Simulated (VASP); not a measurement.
Method: LDA (Ceperley-Alder, Perdew-Zunger), VASP's LDA PAW potentials (set 64) (plane waves; VASP).

The input files of a VASP run:

### INCAR
```
EDIFF  =  1E-6   ! SCF stop (eV)
ISMEAR  =  0   ! Gaussian
ENCUT  =  400
LREAL  =  F
LWAVE  =  F
SIGMA  =  0.01
LCHARG  =  F
SYSTEM  =  CsSbF6
ALGO  =  Normal
NELM  =  100
PREC  =  Accurate
LMAXMIX  =  4   ! l cut-off of mixed one-centre charges
LASPH  =  T   ! aspherical one-centre terms
ISIF  =  2   ! forces and stress, cell fixed
```

**KPOINTS**
```
kpoints
0
gamma
 5 5 5
```

POSCAR:
```
CsSbF6
5.2536930
  0.7449074394   0.4300725223   0.5100494072
 -0.7449074394   0.4300725223   0.5100494072
  0.0000000000  -0.8601450446   0.5100494072
Cs Sb F
1 1 6
Cartesian
 -0.0105061745   0.0133898779   0.7773826230
 -0.0130090635  -0.0010184117  -0.0087162343
  0.4586715415  -0.3659319364   0.7937302166
 -0.4728076499   0.3600205896   0.7350138389
  0.0970927255   0.5819070459   0.8067992125
 -0.0781512191  -0.5750129834   0.7353259891
 -0.5329544562  -0.2171229730   0.7945876096
  0.5516642964   0.2037687911   0.7213955197
```

POTCAR, in this order: Cs_sv Sb F (LDA.64 set). Program: vasp_std.

At this cut-off the stress carries a Pulay error, which pulls relaxed volumes low.

Question: Estimate the energy per atom (σ→0), pressure, largest force.

Answer: 
```yaml
energy per atom (σ→0): -5.022 eV/atom
pressure: -12.09 GPa
largest_force: 0.13263 Ry/bohr
```

**OSZICAR**
```
...
DAV:   8    -0.401906512190E+02    0.84844E-01   -0.88529E-02  5292   0.234E+00    0.991E-01
DAV:   9    -0.401798405683E+02    0.10811E-01   -0.23800E-02  5379   0.115E+00    0.235E-01
DAV:  10    -0.401795619556E+02    0.27861E-03   -0.32954E-03  4963   0.390E-01    0.186E-01
DAV:  11    -0.401795290414E+02    0.32914E-04   -0.44039E-04  5252   0.157E-01    0.677E-02
DAV:  12    -0.401795279622E+02    0.10792E-05   -0.39352E-05  5316   0.635E-02    0.282E-02
DAV:  13    -0.401795297251E+02   -0.17629E-05   -0.17242E-05  5076   0.411E-02    0.769E-03
DAV:  14    -0.401795295721E+02    0.15301E-06   -0.26480E-06  4396   0.137E-02
   1 F= -.40179530E+02 E0= -.40179530E+02  d E =-.160094E-70
```

The structure comes from a computed database's CsSbF6 entry (R-3), with the atoms then moved at random off their sites, which leaves no symmetry (P1) and large forces; how the R-3 phase stands against others isn't given here. The cell was not relaxed at this level.
